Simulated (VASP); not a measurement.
VASP input:

INCAR:
```
SYSTEM = MgSe
PREC = Accurate
ENCUT = 400
EDIFF = 1E-6
NELM = 100
ALGO = Normal
LREAL = .FALSE.
LASPH = .TRUE.
ISMEAR = 0
SIGMA = 0.05
GGA = PE
LMAXMIX = 4
LWAVE = .FALSE.
LCHARG = .FALSE.
ISIF = 2
```

POSCAR:
```
MgSe
1
    0.0000000000     5.1588810000     5.1588810000
    5.1588810000     0.0000000000     5.1588810000
    5.1588810000     5.1588810000     0.0000000000
Mg Se
1 1
Direct
  0.0000000000   0.0000000000   0.0000000000
  0.5000000000   0.5000000000   0.5000000000
```

**KPOINTS**
```
Automatic mesh
0
Gamma
3 3 3
0 0 0
```

POTCAR, in this order: Mg Se (PBE.64 set). Program: vasp_std.

What VASP printed:

standard output:
```
 POSCAR found type information on POSCAR MgSe
 POSCAR found :  2 types and       2 ions
 Reading from existing POTCAR
 Reading from existing POTCAR
 LDA part: xc-table for (Slater+PW92), standard interpolation
 POSCAR, INCAR and KPOINTS ok, starting setup
 WAVECAR not read
 entering main loop
       N       E                     dE             d eps       ncg     rms          rms(c)
DAV:   1     0.311142896377E+02    0.31114E+02   -0.19574E+03    64   0.508E+02
DAV:   2     0.374067461525E+00   -0.30740E+02   -0.30719E+02   112   0.677E+01
DAV:   3    -0.369037974509E+01   -0.40644E+01   -0.40516E+01    64   0.370E+01
DAV:   4    -0.376100529799E+01   -0.70626E-01   -0.70626E-01    64   0.609E+00
DAV:   5    -0.376193339972E+01   -0.92810E-03   -0.92810E-03    72   0.686E-01    0.544E+00
DAV:   6    -0.153436852202E+01    0.22276E+01   -0.34480E+01    64   0.928E+00    0.318E+00
DAV:   7    -0.919846604140E+00    0.61452E+00   -0.16828E+00    64   0.390E+00    0.110E+00
DAV:   8    -0.106691895185E+01   -0.14707E+00   -0.23906E+00    64   0.277E+00    0.242E+00
DAV:   9    -0.158888544087E+01   -0.52197E+00   -0.11520E+00    64   0.118E+00    0.406E+00
DAV:  10    -0.999209745321E+00    0.58968E+00   -0.13370E+00    64   0.121E+00    0.191E+00
DAV:  11    -0.891746102518E+00    0.10746E+00   -0.76249E-01    72   0.797E-01    0.307E-01
DAV:  12    -0.927800995926E+00   -0.36055E-01   -0.53672E-01    64   0.921E-01    0.790E-01
DAV:  13    -0.897806503624E+00    0.29994E-01   -0.77239E-02    64   0.553E-01    0.400E-01
DAV:  14    -0.898389700482E+00   -0.58320E-03   -0.87797E-04    64   0.161E-01    0.403E-01
DAV:  15    -0.892880322642E+00    0.55094E-02   -0.75630E-03    64   0.236E-01    0.282E-01
DAV:  16    -0.892689175155E+00    0.19115E-03   -0.38924E-03    64   0.304E-01    0.301E-01
DAV:  17    -0.889750622461E+00    0.29386E-02   -0.96085E-03    64   0.111E-01    0.139E-01
DAV:  18    -0.889001797298E+00    0.74883E-03   -0.49989E-03    64   0.159E-01    0.237E-02
DAV:  19    -0.888995437877E+00    0.63594E-05   -0.72284E-05    64   0.437E-02    0.133E-02
DAV:  20    -0.889033722888E+00   -0.38285E-04   -0.57078E-04    64   0.341E-02    0.320E-02
DAV:  21    -0.888991141968E+00    0.42581E-04   -0.29487E-04    64   0.191E-02    0.315E-03
DAV:  22    -0.888991148796E+00   -0.68277E-08   -0.19575E-06    56   0.796E-03
   1 F= -.88899115E+00 E0= -.87873901E+00  d E =-.205043E-01
```

**OUTCAR**
```
------------------------ aborting loop because EDIFF is reached ----------------------------------------
  FORCE on cell =-STRESS in cart. coord.  units (eV):
  Direction    XX          YY          ZZ          XY          YZ          ZX
  --------------------------------------------------------------------------------------
  Total       -1.3867089     -1.3867089     -1.3867089     -0.0000000     -0.0000000      0.0000000
  in kB       -8.0909470     -8.0909470     -8.0909470     -0.0000000     -0.0000000      0.0000000
  external PRESSURE =      -8.0909470 kB  Pullay stress =       0.0000000 kB
  volume of cell :      274.60
      direct lattice vectors                 reciprocal lattice vectors
     0.000000000  5.158881000  5.158881000    -0.096920243  0.096920243  0.096920243
     5.158881000  0.000000000  5.158881000     0.096920243 -0.096920243  0.096920243
     5.158881000  5.158881000  0.000000000     0.096920243  0.096920243 -0.096920243
 POSITION                                       TOTAL-FORCE (eV/Angst)
 -----------------------------------------------------------------------------------
      0.00000      0.00000      0.00000        -0.000000      0.000000     -0.000000
      5.15888      5.15888      5.15888         0.000000     -0.000000      0.000000
 -----------------------------------------------------------------------------------
    total drift:                               -0.000000     -0.000000     -0.000000
  FREE ENERGIE OF THE ION-ELECTRON SYSTEM (eV)
  ---------------------------------------------------
  free  energy   TOTEN  =        -0.8889911488 eV

  energy  without entropy=       -0.8684868647  energy(sigma->0) =       -0.87873901
```
(Selected blocks of OUTCAR.)

### Question
The run ends quietly. Is anything wrong with it?

### Answer
The cause: the lattice was typed in bohr, and VASP reads ångström. The run ends without an error. Against the sound run, the energy per atom (σ→0) rises by 3.301 eV/atom; the pressure decreases by 2.40 GPa; the band gap drops by 1.79 eV; the volume goes up by 570 %. To mend it, correct POSCAR, correct KPOINTS.
**POSCAR**
```
MgSe
1
    0.0000000000     2.7300000000     2.7300000000
    2.7300000000     0.0000000000     2.7300000000
    2.7300000000     2.7300000000     0.0000000000
Mg Se
1 1
Direct
  0.0000000000   0.0000000000   0.0000000000
  0.5000000000   0.5000000000   0.5000000000
```
File KPOINTS:
```
Automatic mesh
0
Gamma
6 6 6
0 0 0
```
The mended run (PBE GGA, plane waves, VASP's PBE PAW potentials (set 64)) converges, and its OSZICAR ends with
```
   1 F= -.74805782E+01 E0= -.74805782E+01  d E =-.841174E-15
```

The compound is MgSe in the rock salt structure. The cell was not relaxed at this level.
